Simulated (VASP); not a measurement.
OSZICAR of a VASP run on Mg₂Ge (antifluorite):

OSZICAR:
```
...
DAV:   9    -0.829437850622E+01    0.84056E-08   -0.55488E-09   944   0.815E-04
   4 F= -.82943785E+01 E0= -.82943785E+01  d E =-.697658E-02
       N       E                     dE             d eps       ncg     rms          rms(c)
DAV:   1    -0.829705854735E+01   -0.26800E-02   -0.60521E-02  2159   0.374E+00    0.286E-01
DAV:   2    -0.829522464872E+01    0.18339E-02   -0.46084E-03  2048   0.111E+00    0.144E-01
DAV:   3    -0.829470297410E+01    0.52167E-03   -0.88556E-04  2123   0.426E-01    0.430E-02
DAV:   4    -0.829465412430E+01    0.48850E-04   -0.86148E-05  1998   0.147E-01    0.159E-02
DAV:   5    -0.829465341511E+01    0.70919E-06   -0.34310E-06  2072   0.217E-02    0.734E-03
DAV:   6    -0.829465372658E+01   -0.31147E-06   -0.60132E-07  1788   0.145E-02    0.113E-03
DAV:   7    -0.829465382703E+01   -0.10045E-06   -0.60007E-08  1064   0.372E-03    0.281E-04
DAV:   8    -0.829465379252E+01    0.34514E-07   -0.17745E-08   889   0.259E-03
   5 F= -.82946538E+01 E0= -.82946538E+01  d E =-.725187E-02
       N       E                     dE             d eps       ncg     rms          rms(c)
DAV:   1    -0.829867435917E+01   -0.40205E-02   -0.67078E-02  2078   0.297E+00    0.320E-01
DAV:   2    -0.829640806415E+01    0.22663E-02   -0.33104E-03  2065   0.826E-01    0.190E-01
DAV:   3    -0.829538873189E+01    0.10193E-02   -0.20616E-03  2393   0.649E-01    0.251E-02
DAV:   4    -0.829539563690E+01   -0.69050E-05   -0.30725E-04  1933   0.218E-01    0.147E-02
DAV:   5    -0.829539497716E+01    0.65974E-06   -0.59706E-06  2282   0.328E-02    0.488E-03
DAV:   6    -0.829539488550E+01    0.91664E-07   -0.69079E-07  1883   0.966E-03
   6 F= -.82953949E+01 E0= -.82953949E+01  d E =-.741093E-03
       N       E                     dE             d eps       ncg     rms          rms(c)
DAV:   1    -0.829608683577E+01   -0.69186E-03   -0.12330E-02  2224   0.125E+00    0.137E-01
DAV:   2    -0.829566846603E+01    0.41837E-03   -0.56436E-04  2335   0.376E-01    0.810E-02
DAV:   3    -0.829548206478E+01    0.18640E-03   -0.36590E-04  2225   0.324E-01    0.110E-02
DAV:   4    -0.829548317687E+01   -0.11121E-05   -0.59209E-05  1928   0.910E-02    0.614E-03
DAV:   5    -0.829548300768E+01    0.16919E-06   -0.10749E-06  2368   0.134E-02    0.225E-03
DAV:   6    -0.829548293519E+01    0.72493E-07   -0.96054E-08  1092   0.347E-03
   7 F= -.82954829E+01 E0= -.82954829E+01  d E =-.829143E-03
       N       E                     dE             d eps       ncg     rms          rms(c)
DAV:   1    -0.829549634629E+01   -0.13339E-04   -0.24298E-04  2315   0.175E-01    0.192E-02
DAV:   2    -0.829548812241E+01    0.82239E-05   -0.10473E-05  2308   0.581E-02    0.114E-02
DAV:   3    -0.829548439801E+01    0.37244E-05   -0.73062E-06  2137   0.522E-02    0.156E-03
DAV:   4    -0.829548434608E+01    0.51936E-07   -0.13860E-06  1918   0.139E-02    0.852E-04
DAV:   5    -0.829548432284E+01    0.23243E-07   -0.18905E-08  1009   0.201E-03
   8 F= -.82954843E+01 E0= -.82954843E+01  d E =-.830530E-03
       N       E                     dE             d eps       ncg     rms          rms(c)
DAV:   1    -0.829555823538E+01   -0.73889E-04   -0.10495E-02  2073   0.101E+00    0.332E-02
DAV:   2    -0.829554706561E+01    0.11170E-04   -0.17888E-04  2074   0.157E-01    0.189E-02
DAV:   3    -0.829553795164E+01    0.91140E-05   -0.26530E-05  2096   0.777E-02    0.384E-03
DAV:   4    -0.829553795311E+01   -0.14688E-08   -0.36703E-06  2028   0.261E-02    0.225E-03
DAV:   5    -0.829553802001E+01   -0.66898E-07   -0.82176E-08  1104   0.514E-03
   9 F= -.82955380E+01 E0= -.82955380E+01  d E =-.536972E-04
       N       E                     dE             d eps       ncg     rms          rms(c)
DAV:   1    -0.829555671062E+01   -0.18758E-04   -0.31234E-03  2103   0.551E-01    0.180E-02
DAV:   2    -0.829555342178E+01    0.32888E-05   -0.53211E-05  2059   0.860E-02    0.103E-02
DAV:   3    -0.829555077792E+01    0.26439E-05   -0.79282E-06  2139   0.428E-02    0.212E-03
DAV:   4    -0.829555084671E+01   -0.68792E-07   -0.11062E-06  1933   0.143E-02    0.124E-03
DAV:   5    -0.829555089629E+01   -0.49585E-07   -0.25108E-08  1009   0.286E-03
  10 F= -.82955509E+01 E0= -.82955509E+01  d E =-.665735E-04
       N       E                     dE             d eps       ncg     rms          rms(c)
DAV:   1    -0.829556579274E+01   -0.14946E-04   -0.12477E-02  2083   0.110E+00    0.362E-02
DAV:   2    -0.829555257752E+01    0.13215E-04   -0.21168E-04  2064   0.170E-01    0.206E-02
DAV:   3    -0.829554178023E+01    0.10797E-04   -0.31472E-05  2151   0.844E-02    0.421E-03
DAV:   4    -0.829554175116E+01    0.29068E-07   -0.42745E-06  2023   0.282E-02    0.246E-03
DAV:   5    -0.829554181988E+01   -0.68717E-07   -0.95573E-08  1165   0.557E-03
  11 F= -.82955418E+01 E0= -.82955418E+01  d E =-.574970E-04
       N       E                     dE             d eps       ncg     rms          rms(c)
DAV:   1    -0.829556697889E+01   -0.25228E-04   -0.69825E-03  2078   0.826E-01    0.272E-02
DAV:   2    -0.829555983560E+01    0.71433E-05   -0.11946E-04  2053   0.129E-01    0.154E-02
DAV:   3    -0.829555355501E+01    0.62806E-05   -0.17028E-05  2157   0.628E-02    0.311E-03
DAV:   4    -0.829555317790E+01    0.37711E-06   -0.23421E-06  2033   0.209E-02    0.180E-03
DAV:   5    -0.829555305572E+01    0.12218E-06   -0.55942E-08  1009   0.403E-03    0.715E-04
DAV:   6    -0.829555302156E+01    0.34161E-07   -0.28218E-08   934   0.258E-03
  12 F= -.82955530E+01 E0= -.82955530E+01  d E =-.686987E-04
       N       E                     dE             d eps       ncg     rms          rms(c)
DAV:   1    -0.829555316973E+01   -0.11400E-06   -0.62201E-05  2058   0.778E-02    0.259E-03
DAV:   2    -0.829555308452E+01    0.85205E-07   -0.10542E-06  1971   0.123E-02    0.148E-03
DAV:   3    -0.829555303573E+01    0.48797E-07   -0.13822E-07   999   0.613E-03
  13 F= -.82955530E+01 E0= -.82955530E+01  d E =-.687129E-04
       N       E                     dE             d eps       ncg     rms          rms(c)
DAV:   1    -0.829555310042E+01   -0.15897E-07   -0.17063E-05  2028   0.405E-02    0.132E-03
DAV:   2    -0.829555309727E+01    0.31478E-08   -0.29081E-07  1407   0.658E-03
  14 F= -.82955531E+01 E0= -.82955531E+01  d E =-.687744E-04
       N       E                     dE             d eps       ncg     rms          rms(c)
DAV:   1    -0.829563668679E+01   -0.83586E-04   -0.16804E-03  2003   0.676E-01    0.529E-02
DAV:   2    -0.829557391838E+01    0.62768E-04   -0.15736E-04  1993   0.208E-01    0.266E-02
DAV:   3    -0.829555534830E+01    0.18570E-04   -0.30855E-05  2093   0.792E-02    0.792E-03
DAV:   4    -0.829555284345E+01    0.25049E-05   -0.31444E-06  2008   0.284E-02    0.289E-03
DAV:   5    -0.829555270429E+01    0.13916E-06   -0.12314E-07  1188   0.473E-03    0.132E-03
DAV:   6    -0.829555263005E+01    0.74238E-07   -0.38469E-08   934   0.374E-03
  15 F= -.82955526E+01 E0= -.82955526E+01  d E =0.467218E-06
       N       E                     dE             d eps       ncg     rms          rms(c)
DAV:   1    -0.829558118273E+01   -0.28478E-04   -0.54505E-04  2003   0.384E-01    0.302E-02
DAV:   2    -0.829556022722E+01    0.20956E-04   -0.51086E-05  1988   0.119E-01    0.152E-02
DAV:   3    -0.829555460273E+01    0.56245E-05   -0.99925E-06  2093   0.450E-02    0.452E-03
DAV:   4    -0.829555438923E+01    0.21350E-06   -0.10118E-06  1953   0.160E-02    0.165E-03
DAV:   5    -0.829555442848E+01   -0.39248E-07   -0.38083E-08   884   0.269E-03
  16 F= -.82955544E+01 E0= -.82955544E+01  d E =-.133121E-05
       N       E                     dE             d eps       ncg     rms          rms(c)
DAV:   1    -0.829555996402E+01   -0.55748E-05   -0.11190E-04  1993   0.174E-01    0.138E-02
DAV:   2    -0.829555582822E+01    0.41358E-05   -0.10664E-05  1968   0.543E-02    0.692E-03
DAV:   3    -0.829555450300E+01    0.13252E-05   -0.20745E-06  2128   0.205E-02    0.204E-03
DAV:   4    -0.829555420378E+01    0.29922E-06   -0.19394E-07   912   0.730E-03    0.707E-04
DAV:   5    -0.829555417158E+01    0.32197E-07   -0.22353E-08   839   0.201E-03
  17 F= -.82955542E+01 E0= -.82955542E+01  d E =-.107431E-05
       N       E                     dE             d eps       ncg     rms          rms(c)
DAV:   1    -0.829555547030E+01   -0.12665E-05   -0.22476E-05  1988   0.776E-02    0.620E-03
DAV:   2    -0.829555453185E+01    0.93845E-06   -0.21469E-06  1948   0.243E-02    0.311E-03
DAV:   3    -0.829555433624E+01    0.19562E-06   -0.41534E-07  1488   0.922E-03    0.906E-04
DAV:   4    -0.829555438735E+01   -0.51109E-07   -0.38462E-08   904   0.332E-03
  18 F= -.82955544E+01 E0= -.82955544E+01  d E =-.129008E-05
       N       E                     dE             d eps       ncg     rms          rms(c)
DAV:   1    -0.829555441674E+01   -0.80505E-07   -0.17909E-07   829   0.739E-03    0.589E-04
DAV:   2    -0.829555440923E+01    0.75124E-08   -0.41372E-08   834   0.326E-03
  19 F= -.82955544E+01 E0= -.82955544E+01  d E =-.131196E-05
       N       E                     dE             d eps       ncg     rms          rms(c)
DAV:   1    -0.829555489871E+01   -0.48197E-06   -0.57620E-05  2088   0.729E-02    0.313E-03
DAV:   2    -0.829555475053E+01    0.14818E-06   -0.98462E-07  2179   0.139E-02    0.187E-03
DAV:   3    -0.829555466073E+01    0.89801E-07   -0.21920E-07  1743   0.854E-03
  20 F= -.82955547E+01 E0= -.82955547E+01  d E =-.251501E-06
```

Which electronic solver shows in the log?

It is blocked Davidson (ALGO = Normal, or the opening steps of other solvers). The INCAR had ALGO = Normal.

Can the final energy be trusted as converged?

The calculation finished and met its thresholds. It stopped with EDIFF = 1E-7, NELM = 100, NSW = 40 and EDIFFG = -0.001 after 20 ionic steps (PBE GGA, plane waves, VASP's PBE PAW potentials (set 64)).

The compound is Mg2Ge in the antifluorite structure. In the starting cell one Mg atom is displaced from its ideal site. This run relaxes it.
